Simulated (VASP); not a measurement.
Consider the following.

```
GaN
1.0
    4.55023     0.00000     0.00000
    0.00000     3.21750     0.00000
    0.00000     0.00000    31.18782
Ga N
10 10
Direct
  0.95478   0.00000   0.72575
  0.50220   0.50000   0.68234
  0.00405   0.00000   0.62868
  0.50587   0.50000   0.57766
  0.00531   0.00000   0.52574
  0.50531   0.50000   0.47426
  0.00587   0.00000   0.42234
  0.50405   0.50000   0.37132
  0.00220   0.00000   0.31766
  0.45478   0.50000   0.27425
  0.25765   0.00000   0.68128
  0.75595   0.50000   0.73331
  0.25541   0.00000   0.57742
  0.75366   0.50000   0.62927
  0.25512   0.00000   0.47415
  0.75512   0.50000   0.52585
  0.25366   0.00000   0.37073
  0.75541   0.50000   0.42258
  0.25595   0.00000   0.26669
  0.75765   0.50000   0.31872
```

Method: PBE GGA, VASP's PBE PAW potentials (set 64) (plane waves; VASP). Settings: PREC = Normal, LREAL = Auto, 450 eV cut-off, 5×6×1 Γ-centred mesh, Gaussian smearing of 0.050 eV, potentials Ga_d N.

Question: What does the run give for the energy per atom (σ→0), band gap (on the k-mesh) with the smallest direct gap where there is one?

Answer: 
```
Item                                         Result
-----------------------------------  --------------
band gap (on the k-mesh)                    1.40 eV
smallest direct gap (on the k-mesh)         1.40 eV
energy per atom (σ→0)                -5.922 eV/atom
```

The cell is a thin slab with vacuum, built from GaN (zinc blende, a metastable form; wurtzite is the usual one): (110) face.
